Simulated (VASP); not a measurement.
Calculation: PBEsol GGA, VASP's PBE PAW potentials (set 64) (plane waves; VASP).

VASP ran on this input.

**KPOINTS**
```
Regular mesh
0
Gamma
7 7 5
```

**POSCAR**
```
SrMgF4
1
    1.9660229096    -7.2172827986     0.0000000000
    1.9660229096     7.2172827986     0.0000000000
    0.0000000000     0.0000000000     5.6010327944
Sr Mg F
2 2 8
Direct
  0.3410726595   0.6589273405   0.0449814126
  0.6589273405   0.3410726595   0.5449814126
  0.9157181412   0.0842818588   0.5615064639
  0.0842818588   0.9157181412   0.0615064639
  0.8241293828   0.1758706172   0.3083308775
  0.1758706172   0.8241293828   0.8083308775
  0.0349814617   0.9650185383   0.5129694509
  0.9650185383   0.0349814617   1.0129694509
  0.8120608752   0.1879391248   0.7866250137
  0.1879391248   0.8120608752   0.2866250137
  0.4147642979   0.5852357021   0.5685767813
  0.5852357021   0.4147642979   0.0685767813
```

### INCAR
```
SYSTEM = SrMgF4
PREC = Accurate; ENCUT = 520; LREAL = .False.
LASPH = .True.
EDIFF = 1E-7; NELM = 100; ALGO = Normal
LMAXMIX = 4
ISMEAR = 0; SIGMA = 0.01
GGA = PS
ISIF = 2
LWAVE = .False.; LCHARG = .False.
DIPOL = 0.123 0.137 0.151
LCALCPOL = .True.
```

POTCAR, in this order: Sr_sv Mg F (PBE.64 set). Program: vasp_std.

The resulting files:

File OUTCAR:
```
 ion  position               nearest neighbor table
   1  0.341  0.659  0.045-   5 2.47   5 2.47   9 2.48   9 2.48  10 2.59   8 2.66   8 2.66   6 2.73
                            11 2.87  11 3.12   3 3.52   3 3.52   3 3.66   3 3.66   4 3.71   4 4.02
   2  0.659  0.341  0.545-   6 2.47   6 2.47  10 2.48  10 2.48   9 2.59   7 2.66   7 2.66   5 2.73
                            12 2.87  12 3.12   4 3.52   4 3.52   4 3.66   4 3.66   3 3.71   3 4.02
   3  0.916  0.084  0.562-   7 1.74   5 1.94   9 1.96  11 1.97  11 1.97   8 2.63   1 3.52   1 3.52
                             1 3.66   1 3.66   2 3.71   2 4.02   2 4.02
   4  0.084  0.916  0.062-   8 1.74   6 1.94  10 1.96  12 1.97  12 1.97   7 2.63   2 3.52   2 3.52
                             2 3.66   2 3.66   1 3.71   1 4.02   1 4.02
   5  0.824  0.176  0.308-   3 1.94   1 2.47   1 2.47   2 2.73
   6  0.176  0.824  0.808-   4 1.94   2 2.47   2 2.47   1 2.73
   7  0.035  0.965  0.513-   3 1.74   4 2.63   2 2.66   2 2.66
   8  0.965  0.035  0.013-   4 1.74   3 2.63   1 2.66   1 2.66
   9  0.812  0.188  0.787-   3 1.96   1 2.48   1 2.48   2 2.59
  10  0.188  0.812  0.287-   4 1.96   2 2.48   2 2.48   1 2.59
  11  0.415  0.585  0.569-   3 1.97   3 1.97   1 2.87   1 3.12
  12  0.585  0.415  0.069-   4 1.97   4 1.97   2 2.87   2 3.12
  LATTYP: Found a base centered orthorhombic cell.
 ALAT       =     3.9320458192
 B/A-ratio  =     3.6710064584
 C/A-ratio  =     1.4244576620
 Subroutine PRICEL returns:
 Original cell was already a primitive cell.
 Subroutine GETGRP returns: Found  4 space group operations
The static configuration has the point symmetry C_1h.
 The point group associated with its full space group is C_2v.
The dynamic configuration has the point symmetry C_1h.
 Subroutine INISYM returns: Found  4 space group operations
 Subroutine IBZKPT returns following result:
 Found     48 irreducible k-points:

 Following reciprocal coordinates:
            Coordinates               Weight
  0.000000  0.000000  0.000000      1.000000
  0.142857 -0.000000  0.000000      4.000000
  0.285714 -0.000000  0.000000      4.000000
  0.428571 -0.000000  0.000000      4.000000
  0.142857  0.142857  0.000000      2.000000
  0.285714  0.142857  0.000000      4.000000
  0.428571  0.142857  0.000000      4.000000
 -0.428571  0.142857  0.000000      4.000000
 -0.285714  0.142857  0.000000      4.000000
 -0.142857  0.142857  0.000000      2.000000
  0.285714  0.285714  0.000000      2.000000
  0.428571  0.285714  0.000000      4.000000
 -0.428571  0.285714  0.000000      4.000000
 -0.285714  0.285714  0.000000      2.000000
  0.428571  0.428571  0.000000      2.000000
 -0.428571  0.428571  0.000000      2.000000
  0.000000  0.000000  0.200000      2.000000
  0.142857 -0.000000  0.200000      8.000000
  0.285714 -0.000000  0.200000      8.000000
  0.428571 -0.000000  0.200000      8.000000
  0.142857  0.142857  0.200000      4.000000
  0.285714  0.142857  0.200000      8.000000
  0.428571  0.142857  0.200000      8.000000
 -0.428571  0.142857  0.200000      8.000000
 -0.285714  0.142857  0.200000      8.000000
 -0.142857  0.142857  0.200000      4.000000
  0.285714  0.285714  0.200000      4.000000
  0.428571  0.285714  0.200000      8.000000
 -0.428571  0.285714  0.200000      8.000000
 -0.285714  0.285714  0.200000      4.000000
  0.428571  0.428571  0.200000      4.000000
 -0.428571  0.428571  0.200000      4.000000
  0.000000  0.000000  0.400000      2.000000
  0.142857 -0.000000  0.400000      8.000000
  0.285714 -0.000000  0.400000      8.000000
  0.428571 -0.000000  0.400000      8.000000
  0.142857  0.142857  0.400000      4.000000
  0.285714  0.142857  0.400000      8.000000
  0.428571  0.142857  0.400000      8.000000
 -0.428571  0.142857  0.400000      8.000000
 Subroutine IBZKPT_HF returns following result:
   k-points           NKPTS =     48   k-points in BZ     NKDIM =     48   number of bands    NBANDS=     48
...
```

File OSZICAR:
```
       N       E                     dE             d eps       ncg     rms          rms(c)
DAV:   1     0.578629809923E+03    0.57863E+03   -0.44428E+04  4608   0.160E+03
DAV:   2    -0.343229335801E+02   -0.61295E+03   -0.59886E+03  5768   0.377E+02
DAV:   3    -0.705399370437E+02   -0.36217E+02   -0.36092E+02  6072   0.917E+01
DAV:   4    -0.714761582044E+02   -0.93622E+00   -0.93501E+00  6800   0.123E+01
DAV:   5    -0.715023636959E+02   -0.26205E-01   -0.26204E-01  5608   0.159E+00    0.231E+01
DAV:   6    -0.665465010854E+02    0.49559E+01   -0.23399E+01  5352   0.220E+01    0.177E+01
DAV:   7    -0.665166344823E+02    0.29867E-01   -0.79429E-01  6312   0.423E+00    0.947E+00
DAV:   8    -0.665293878743E+02   -0.12753E-01   -0.14163E-01  5376   0.287E+00    0.746E-01
DAV:   9    -0.665351133234E+02   -0.57254E-02   -0.24933E-02  5792   0.973E-01    0.321E-01
DAV:  10    -0.665386330815E+02   -0.35198E-02   -0.48413E-03  5416   0.413E-01    0.146E-01
DAV:  11    -0.665391640986E+02   -0.53102E-03   -0.59832E-04  6120   0.203E-01    0.597E-02
DAV:  12    -0.665392356666E+02   -0.71568E-04   -0.53605E-04  5600   0.179E-01    0.267E-02
DAV:  13    -0.665392398064E+02   -0.41398E-05   -0.10735E-04  5424   0.851E-02    0.166E-02
DAV:  14    -0.665392407434E+02   -0.93705E-06   -0.19172E-05  5384   0.309E-02    0.695E-03
DAV:  15    -0.665392410164E+02   -0.27294E-06   -0.12105E-05  5528   0.267E-02    0.606E-03
DAV:  16    -0.665392403709E+02    0.64548E-06   -0.20384E-06  5360   0.108E-02    0.281E-03
DAV:  17    -0.665392404092E+02   -0.38327E-07   -0.42799E-07  4896   0.400E-03
   1 F= -.66539240E+02 E0= -.66539240E+02  d E =-.438550E-20
```

OUTCAR:
```
------------------------ aborting loop because EDIFF is reached ----------------------------------------
  FORCE on cell =-STRESS in cart. coord.  units (eV):
  Direction    XX          YY          ZZ          XY          YZ          ZX
  --------------------------------------------------------------------------------------
  Total        0.1062238      7.7771119     -0.2087593      0.0000000      0.0000000      0.0000000
  in kB        1.0707106     78.3914179     -2.1042431      0.0000000      0.0000000      0.0000000
  external PRESSURE =      25.7859618 kB  Pullay stress =       0.0000000 kB
  volume of cell :      158.95
      direct lattice vectors                 reciprocal lattice vectors
     1.966022910 -7.217282799  0.000000000     0.254320536 -0.069278150  0.000000000
     1.966022910  7.217282799  0.000000000     0.254320536  0.069278150  0.000000000
     0.000000000  0.000000000  5.601032794     0.000000000  0.000000000  0.178538501
 POSITION                                       TOTAL-FORCE (eV/Angst)
 -----------------------------------------------------------------------------------
      1.96602      2.29405      0.25194         0.000000      0.154510     -0.046601
      1.96602     -2.29405      3.05246         0.000000     -0.154510     -0.046601
      1.96602     -6.00071      3.14502         0.000000      2.179727      0.553063
      1.96602      6.00071      0.34450         0.000000     -2.179727      0.553063
      1.96602     -4.67867      1.72697         0.000000      0.186489      0.021128
      1.96602      4.67867      4.52749         0.000000     -0.186489      0.021128
      1.96602      6.71234      2.87316         0.000000     -2.307971     -0.656333
      1.96602     -6.71234      0.07264         0.000000      2.307971     -0.656333
      1.96602     -4.50446      4.40591         0.000000      0.335618     -0.063424
      1.96602      4.50446      1.60540         0.000000     -0.335618     -0.063424
      1.96602      1.23034      3.18462         0.000000      0.107421      0.192166
      1.96602     -1.23034      0.38410         0.000000     -0.107421      0.192166
 -----------------------------------------------------------------------------------
    total drift:                                0.000000      0.000000     -0.000772
  FREE ENERGIE OF THE ION-ELECTRON SYSTEM (eV)
  ---------------------------------------------------
  free  energy   TOTEN  =       -66.5392404092 eV

  energy  without entropy=      -66.5392404092  energy(sigma->0) =      -66.53924041

            Ionic dipole moment: p[ion]=(   -13.36896    -8.08336    25.41011 ) |e| Angst

 Total electronic dipole moment: p[elc]=(    -0.00000    -0.00000     2.53741 ) |e| Angst
```
(Selected blocks of OUTCAR.)

File OUTCAR:
```
 val. band max:       -1.4044125920   @ k =   0.2857   0.1429   0.0000

 cond. band min:       5.1299888572   @ k =   0.0000   0.0000   0.0000


 Fermi energy:        -1.3431070568

 k-point     1 :       0.0000    0.0000    0.0000
  band No.  band energies     occupation
      1     -31.8752      2.00000
      2     -31.8513      2.00000
      3     -21.4977      2.00000
      4     -21.1889      2.00000
      5     -21.1190      2.00000
      6     -21.0704      2.00000
      7     -21.0439      2.00000
      8     -20.7995      2.00000
      9     -20.7874      2.00000
     10     -20.6595      2.00000
     11     -13.8786      2.00000
     12     -13.8743      2.00000
     13     -13.8620      2.00000
     14     -13.8318      2.00000
     15     -13.8056      2.00000
     16     -13.6834      2.00000
     17      -4.1967      2.00000
     18      -4.1111      2.00000
     19      -4.0299      2.00000
     20      -3.8185      2.00000
     21      -3.6769      2.00000
     22      -3.5314      2.00000
     23      -3.4511      2.00000
     24      -3.1214      2.00000
     25      -2.9848      2.00000
     26      -2.7193      2.00000
     27      -2.7060      2.00000
     28      -2.4944      2.00000
     29      -2.4266      2.00000
     30      -2.3734      2.00000
     31      -2.3315      2.00000
     32      -2.2093      2.00000
     33      -2.1809      2.00000
     34      -2.1589      2.00000
     35      -1.9869      2.00000
     36      -1.8370      2.00000
     37      -1.7154      2.00000
     38      -1.6566      2.00000
     39      -1.5995      2.00000
     40      -1.5010      2.00000
     41       5.1300      0.00000
     42       7.4271      0.00000
     43       8.2765      0.00000
     44       8.4867      0.00000
     45       8.6241      0.00000
     46       8.7328      0.00000
     47       8.8265      0.00000
     48       9.1835      0.00000

 k-point     2 :       0.1429   -0.0000    0.0000
  band No.  band energies     occupation
...
```

The structure comes from a computed database's SrMgF4 entry (Cmc2_1); how it stands against other phases isn't given here. It was relaxed first, and its atoms were then moved part of the way towards a centrosymmetric structure, as one step of a polarization path. The geometry run here is therefore not an equilibrium one, and the forces on its atoms are large.
